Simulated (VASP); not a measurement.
Calculation: PBE GGA, VASP's PBE PAW potentials (set 64) (plane waves; VASP 6.6.1).

Input for VASP

**POSCAR**
```
Cu
1.0
  0.0000000000   1.8021731798   1.8021731798
  1.8021731798   0.0000000000   1.8021731798
  1.8021731798   1.8021731798   0.0000000000
Cu
1
direct
  0.0000000000   0.0000000000   0.0000000000
```

INCAR:
```
# general
SYSTEM   =  Cu
PREC     =  Accurate
ENCUT    =  400
LREAL    =  .False.   # projection in real space or not
LASPH    =  .True.

# electronic loop
EDIFF    =  1E-8
NELM     =  100
ALGO     =  Normal
LMAXMIX  =  4   # l cut-off of mixed one-centre charges

# smearing
ISMEAR   =  1   # Methfessel-Paxton
SIGMA    =  0.1

# functional
GGA      =  PE   # PBE

# ions
IBRION   =  1   # quasi-Newton
NSW      =  30   # most ionic steps
ISIF     =  2   # forces and stress, cell fixed
EDIFFG   =  -0.001

# output
LWAVE    =  .False.
LCHARG   =  .False.
```

**KPOINTS**
```
Automatic mesh
0
Gamma
16 16 16
0 0 0
```

POTCAR, in this order: Cu (PBE.64 set). Program: vasp_std.

The resulting files:

### OSZICAR
```
       N       E                     dE             d eps       ncg     rms          rms(c)
DAV:   1     0.312243214098E+02    0.31224E+02   -0.49753E+03  2675   0.171E+03
DAV:   2    -0.423860230812E+01   -0.35463E+02   -0.33821E+02  2618   0.182E+02
DAV:   3    -0.462641846926E+01   -0.38782E+00   -0.38692E+00  3117   0.271E+01
DAV:   4    -0.462914457378E+01   -0.27261E-02   -0.27259E-02  3204   0.199E+00
DAV:   5    -0.462917338873E+01   -0.28815E-04   -0.28814E-04  3079   0.165E-01    0.767E+00
DAV:   6    -0.409887651585E+01    0.53030E+00   -0.16749E+01  2743   0.947E+01    0.386E+00
DAV:   7    -0.373835134455E+01    0.36053E+00   -0.26039E+00  2771   0.370E+01    0.583E-01
DAV:   8    -0.372740850038E+01    0.10943E-01   -0.49736E-03  2853   0.122E+00    0.305E-01
DAV:   9    -0.372577041109E+01    0.16381E-02   -0.11591E-02  2903   0.230E+00    0.322E-02
DAV:  10    -0.372577093295E+01   -0.52186E-06   -0.52622E-05  3838   0.149E-01    0.853E-03
DAV:  11    -0.372576968475E+01    0.12482E-05   -0.12586E-06  2952   0.239E-02    0.401E-04
DAV:  12    -0.372576969700E+01   -0.12249E-07   -0.17073E-08  2426   0.216E-03    0.110E-04
DAV:  13    -0.372576976131E+01   -0.64316E-07   -0.23170E-09  1535   0.681E-04    0.186E-05
DAV:  14    -0.372576976627E+01   -0.49538E-08   -0.20716E-10  1464   0.214E-04
   1 F= -.37257698E+01 E0= -.37257354E+01  d E =-.372577E+01
```

OUTCAR:
```
------------------------ aborting loop because EDIFF is reached ----------------------------------------
  FORCE on cell =-STRESS in cart. coord.  units (eV):
  Direction    XX          YY          ZZ          XY          YZ          ZX
  --------------------------------------------------------------------------------------
  Total        0.2183236      0.2183236      0.2183236      0.0000000      0.0000000     -0.0000000
  in kB       29.8807620     29.8807620     29.8807620      0.0000000      0.0000000     -0.0000000
  external PRESSURE =      29.8807620 kB  Pullay stress =       0.0000000 kB
  volume of cell :       11.71
      direct lattice vectors                 reciprocal lattice vectors
     0.000000000  1.802173180  1.802173180    -0.277442815  0.277442815  0.277442815
     1.802173180  0.000000000  1.802173180     0.277442815 -0.277442815  0.277442815
     1.802173180  1.802173180  0.000000000     0.277442815  0.277442815 -0.277442815
 POSITION                                       TOTAL-FORCE (eV/Angst)
 -----------------------------------------------------------------------------------
      0.00000      0.00000      0.00000         0.000000      0.000000      0.000000
 -----------------------------------------------------------------------------------
    total drift:                                0.000000     -0.000000      0.000000
  FREE ENERGIE OF THE ION-ELECTRON SYSTEM (eV)
  ---------------------------------------------------
  free  energy   TOTEN  =        -3.7257697663 eV

  energy  without entropy=       -3.7256666177  energy(sigma->0) =       -3.72573538

 reached required accuracy - stopping structural energy minimisation
```
(Selected blocks of OUTCAR.)

The compound is Cu in the fcc structure. This cell is one point of a volume scan, at 0.98 of the reference volume. The start is the result of an earlier pass.
